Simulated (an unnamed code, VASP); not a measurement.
## Cross-check of K2SnTeCl2 between VASP and the unnamed code

One calculation is typed for both programs; each brings its own data sets. How far apart do they land? The cell is generated by rule, not measured, and may not be a known phase. The cell is taken from a series of runs on this material, whose earlier steps may have relaxed, scaled, displaced or heated it; both programs get it as it stands.

Calculated with the unnamed code; plane waves, with VASP 6.6.1 beside it; PBEsol.

The structure was built from a prototype and need not be the compound's stable phase.

**1. The starting structure**

The structure is orthorhombic, space group Fmm2 (No. 42). Conventional cell: a = 6.250 Å, b = 19.176 Å, c = 6.250 Å, α = 90.00°, β = 90.00°, γ = 90.00°. Nearest to Cl lie 1 Sn at 3.11 Å and 5 K at 3.13 to 3.15 Å. K has 5 Cl at 3.13 to 3.15 Å and 1 Te at 3.32 Å nearest. Nearest to Sn lie 4 Te at 2.97 to 3.28 Å and 2 Cl at 3.11 Å. Te has 4 Sn at 2.97 to 3.28 Å and 2 K at 3.32 Å nearest. Farther neighbours and most contacts between anions are not listed.

**2. VASP: relaxation of cell and atoms, PBEsol**

The relaxed volume is the usual yardstick between codes: in a stiff, nearly cubic crystal its relative difference is about their pressure difference at one cell divided by the bulk modulus.

Lines of VASP's logs that name or quote its potential files are left out.

INCAR reads:

```
SYSTEM = K2SnTeCl2
PREC = Accurate
ENCUT = 500
EDIFF = 1E-07
NELM = 120
ISMEAR = 0
SIGMA = 0.01
LREAL = .FALSE.
ALGO = Normal
GGA = PS
NBANDS = 32
LORBIT = 11
LWAVE = .FALSE.
LCHARG = .FALSE.
ISIF = 3
IBRION = 2
NSW = 80
EDIFFG = -0.005
LASPH = .TRUE.
GGA_COMPAT = .FALSE.
NELMIN = 4
EFERMI = MIDGAP
KPAR = 2
```

POSCAR reads:

```
K2SnTeCl2
1.0
    3.1247980000      3.1247980000      0.0000000000
   -3.1247980000      3.1247980000      0.0000000000
    3.1247980000      0.0000000000      9.5877750000
Cl K Sn Te
2 2 1 1
Direct
    0.5024379199      0.4975620801      0.9913677574
    0.8271390106      0.1728609894      0.3419655760
    0.9918001273      0.0081998727      0.0129876848
    0.3381211455      0.6618788545      0.3203456485
    0.6551526424      0.3448473576      0.6666666667
    0.1794674941      0.8205325059      0.6666666667
```

KPOINTS reads:

```
Automatic mesh
0
Gamma
8 8 8
0 0 0
```

Potentials, in the order of the species: Cl, K_sv, Sn_d and Te (PBE family, release 64).

Launch:

```sh
$ mpirun -np 2 vasp_std
```

Numbers of over 12 decimals in the logs are rounded to 6 here.

What it wrote:

```text
[banner, memory and clock lines left out]
running    2 mpi-ranks, on    1 nodes
 distrk:  each k-point on    1 cores,    2 groups
 distr:  one band on    1 cores,    1 groups

 POSCAR found type information on POSCAR ClK SnTe
 POSCAR found :  4 types and       6 ions
|                                                                             |
|               ----> ADVICE to this user running VASP <----                  |
|                                                                             |
|     You enforced a specific xc type in the INCAR file but a different       |
|     [... a line on the potential file left out ...]
|     I HOPE YOU KNOW WHAT YOU ARE DOING!                                     |
|                                                                             |

 LDA part: xc-table for (Slater+PW92), standard interpolation
 POSCAR, INCAR and KPOINTS ok, starting setup
 FFT: planning ... GRIDC
 FFT: planning ... GRID_SOFT
 FFT: planning ... GRID
 WAVECAR not read
 entering main loop
       N       E                     dE             d eps       ncg     rms          rms(c)
DAV:   1     0.472040943282E+03    0.47204E+03   -0.22724E+04  6096   0.158E+03
DAV:   2     0.451710001329E+02   -0.42687E+03   -0.41486E+03  6600   0.422E+02
DAV:   3    -0.178139658426E+02   -0.62985E+02   -0.62337E+02  7512   0.147E+02
DAV:   4    -0.222205039472E+02   -0.44065E+01   -0.43958E+01  9216   0.358E+01
DAV:   5    -0.223842813142E+02   -0.16378E+00   -0.16371E+00  9848   0.660E+00    0.687E+00
DAV:   6    -0.217396800757E+02    0.64460E+00   -0.13892E+00  7848   0.560E+00    0.485E+00
DAV:   7    -0.217122038609E+02    0.27476E-01   -0.52672E-01  7864   0.302E+00    0.214E+00
DAV:   8    -0.217232134821E+02   -0.11010E-01   -0.93027E-02  7864   0.174E+00    0.281E-01
DAV:   9    -0.217239805060E+02   -0.76702E-03   -0.92951E-03  8472   0.516E-01    0.124E-01
DAV:  10    -0.217250663980E+02   -0.10859E-02   -0.15083E-03  8984   0.193E-01    0.627E-02
DAV:  11    -0.217254398458E+02   -0.37345E-03   -0.42578E-04  7432   0.106E-01    0.169E-02
DAV:  12    -0.217254451522E+02   -0.53064E-05   -0.21864E-05  9200   0.218E-02    0.817E-03
DAV:  13    -0.217254529597E+02   -0.78075E-05   -0.14758E-05  7408   0.168E-02    0.418E-03
DAV:  14    -0.217254531147E+02   -0.15506E-06   -0.22985E-06  8768   0.696E-03    0.232E-03
DAV:  15    -0.217254530615E+02    0.53187E-07   -0.44581E-07  6088   0.359E-03
   1 F= -.21725453E+02 E0= -.21725453E+02  d E =-.217255E+02
[... from here on, the cycles between the ionic steps are left out ...]
   2 F= -.21726116E+02 E0= -.21726116E+02  d E =-.662657E-03
   3 F= -.21726166E+02 E0= -.21726166E+02  d E =-.712557E-03
  20 F= -.21727079E+02 E0= -.21727079E+02  d E =-.498354E-04
  21 F= -.21727091E+02 E0= -.21727091E+02  d E =-.621057E-04
  22 F= -.21727116E+02 E0= -.21727116E+02  d E =-.246364E-04
  23 F= -.21727132E+02 E0= -.21727132E+02  d E =-.410461E-04
  24 F= -.21727132E+02 E0= -.21727132E+02  d E =-.413182E-04
  25 F= -.21727137E+02 E0= -.21727137E+02  d E =-.464900E-04
  26 F= -.21727156E+02 E0= -.21727156E+02  d E =-.186919E-04
  27 F= -.21727188E+02 E0= -.21727188E+02  d E =-.503703E-04
  28 F= -.21727190E+02 E0= -.21727190E+02  d E =-.525786E-04
 curvature:  -7.71 expect dE=-0.144E-03 dE for cont linesearch -0.272E-10
 trial: gam= 0.63387 g(F)=  0.115E-05 g(S)=  0.176E-04 ort = 0.204E-07 (trialstep = 0.133E+01)
 search vector abs. value=  0.661E-04
 bond charge predicted
       N       E                     dE             d eps       ncg     rms          rms(c)
DAV:   1    -0.217272724442E+02   -0.82464E-04   -0.83144E-03  6872   0.487E-01    0.479E-02
DAV:   2    -0.217272364682E+02    0.35976E-04   -0.25762E-04  7528   0.116E-01    0.250E-02
DAV:   3    -0.217272125901E+02    0.23878E-04   -0.33119E-05  8256   0.406E-02    0.982E-03
DAV:   4    -0.217272092642E+02    0.33259E-05   -0.75650E-06  8336   0.163E-02    0.395E-03
DAV:   5    -0.217272088413E+02    0.42285E-06   -0.80935E-07  7936   0.570E-03    0.137E-03
DAV:   6    -0.217272087998E+02    0.41573E-07   -0.54582E-08  4920   0.148E-03
  29 F= -.21727209E+02 E0= -.21727209E+02  d E =-.187382E-04
 trial-energy change:   -0.000019  1 .order   -0.000018   -0.000025   -0.000012
 step:   2.5742(harm=  2.5742)  dis= 0.00335  next Energy=   -21.727214 (dE=-0.241E-04)
 reached required accuracy - stopping structural energy minimisation
```

Parts of OUTCAR (step 2):

```text
ion  position               nearest neighbor table
   1  0.502  0.498  0.991-   5 3.11   3 3.13   3 3.13   3 3.13   3 3.13   4 3.15
   2  0.827  0.173  0.342-   5 3.11   4 3.13   4 3.13   4 3.13   4 3.13   3 3.15
   3  0.992  0.008  0.013-   1 3.13   1 3.13   1 3.13   1 3.13   2 3.15   6 3.32
   4  0.338  0.662  0.320-   2 3.13   2 3.13   2 3.13   2 3.13   1 3.15   6 3.32
   5  0.655  0.345  0.667-   6 2.97   1 3.11   2 3.11   6 3.13   6 3.13   6 3.28
   6  0.179  0.821  0.667-   5 2.97   5 3.13   5 3.13   5 3.28   3 3.32   4 3.32

  LATTYP: Found a body centered tetragonal cell.
 ALAT       =     4.4191317113
 C/A-ratio  =     4.3392121468

 Subroutine GETGRP returns: Found  4 space group operations
 (whereof  2 operations were pure point group operations)

The static configuration has the point symmetry C_1h.
 The point group associated with its full space group is C_2v.

 Found     95 irreducible k-points:

   k-points           NKPTS =     95   k-points in BZ     NKDIM =     95   number of bands    NBANDS=     32

   dimension x,y,z NGX =    32 NGY =   32 NGZ =   80
   dimension x,y,z NGXF=    64 NGYF=   64 NGZF=  160

   ENCUT  =  500.0 eV  36.75 Ry    6.06 a.u.   8.06  8.06 18.39*2*pi/ulx,y,z

   NELECT =      52.0000    total number of electrons

 k-points in reciprocal lattice and weights: Automatic mesh
   0.00000000  0.00000000  0.00000000       0.002
   0.12500000  0.00000000 -0.00000000       0.016
   0.25000000  0.00000000 -0.00000000       0.016
   0.37500000  0.00000000 -0.00000000       0.016
   0.50000000  0.00000000 -0.00000000       0.008
   0.12500000  0.12500000  0.00000000       0.004
   0.12500000 -0.12500000  0.12500000       0.004
   0.25000000  0.12500000 -0.00000000       0.016
   0.12500000 -0.25000000  0.12500000       0.016
[...]
0.12500000  0.12500000  0.50000000       0.004
   0.00000000  0.00000000  0.50000000       0.002

 average (electrostatic) potential at core
       1 -93.1006       2 -93.1006       3 -34.4889       4 -34.4889       5-104.0081
       6 -90.6554

 E-fermi :   3.5685

 k-point     1 :       0.0000    0.0000    0.0000
  band No.  band energies     occupation
    ...
     22      -0.5535      2.00000
     23      -0.4750      2.00000
     24       0.6699      2.00000
     25       0.6754      2.00000
     26       1.0389      2.00000
     27       5.2378      0.00000
     28       5.5748      0.00000
     29       6.0391      0.00000
     30       6.3213      0.00000
     31       7.4987      0.00000
    ...

 k-point     2 :       0.1250    0.0000   -0.0000
  band No.  band energies     occupation
    ...
     22      -0.5877      2.00000
     23      -0.5669      2.00000
     24       0.7635      2.00000
     25       1.0638      2.00000
     26       1.0974      2.00000
     27       5.2974      0.00000
     28       5.5445      0.00000
     29       6.2344      0.00000
     30       6.5268      0.00000
     31       6.9980      0.00000
    ...

 k-point     3 :       0.2500    0.0000   -0.0000
  band No.  band energies     occupation
    ...
     22      -0.6498      2.00000
     23      -0.6241      2.00000
     24       1.0761      2.00000
     25       1.1470      2.00000
     26       1.8256      2.00000
     27       4.8059      0.00000
     28       5.6828      0.00000
     29       5.8070      0.00000
     30       6.1302      0.00000
     31       6.9756      0.00000
    ...

  Total        0.0117698      0.0133675     -0.0156756      0.0000000      0.0000000      0.0000000
  in kB        0.1000509      0.1136327     -0.1332535      0.0000000      0.0000000      0.0000000
  external PRESSURE =       0.0268100 kB  Pullay stress =       0.0000000 kB

  energy-cutoff  :      500.00
  volume of cell :      188.48
      direct lattice vectors                 reciprocal lattice vectors
     3.142140738  3.126194038  0.000000000     0.159127182  0.159938889 -0.052117569
    -3.142140738  3.126194038  0.000000000    -0.159127182  0.159938889  0.052117569
     3.142140738  0.000000000  9.593693763     0.000000000  0.000000000  0.104235139

 POSITION                                       TOTAL-FORCE (eV/Angst)
 -----------------------------------------------------------------------------------
      3.11590      3.12619      9.51290        -0.001035      0.000000      0.002180
      3.11590      3.12619      3.27869        -0.001035      0.000000     -0.002180
      3.11056      3.12619      0.12490        -0.000137      0.000000     -0.001542
     -0.03159      3.12619      3.07299        -0.000137      0.000000      0.001542
      3.08817      3.12619      6.39580         0.000640      0.000000      0.000000
      0.13266      3.12619      6.39580         0.001705      0.000000      0.000000
 -----------------------------------------------------------------------------------
    total drift:                               -0.000536     -0.000000     -0.000053

  FREE ENERGIE OF THE ION-ELECTRON SYSTEM (eV)
  ---------------------------------------------------
  free  energy   TOTEN  =       -21.7272087998 eV

  energy  without entropy=      -21.7272087998  energy(sigma->0) =      -21.72720880

 reached required accuracy - stopping structural energy minimisation

 total charge
# of ion       s       p       d       tot
------------------------------------------
    1        1.582   3.520   0.000   5.102
    2        1.582   3.520   0.000   5.102
    3        1.958   5.569   0.030   7.557
    4        1.958   5.569   0.030   7.557
    5        1.386   0.674   9.980  12.039
    6        1.378   2.017   0.020   3.414
--------------------------------------------------
tot          9.845  20.868  10.059  40.772

[... 3 further parts left out ...]
```

The PAW data sets were made with PBE, which is usual practice but a small mismatch for other functionals. The run keeps the 4 symmetry operations of its start, so it cannot find a distortion of lower symmetry.

[end of part 1 of 2]

[Lines on the potential files, build, host, timing and source positions are cut from VASP's logs without a mark.]

[Logs are printed without paths, hosts, clocks, repeated set-up lines and the standing remarks that a program may print on its own settings, such as how far it seeks lower states.]

[Hosts, paths, dates, database ids (printed as entryN), source tags and the programs' standing remarks are cut or masked in the printed files.]

[VASP runs that did not converge can be left out without a line of their own.]
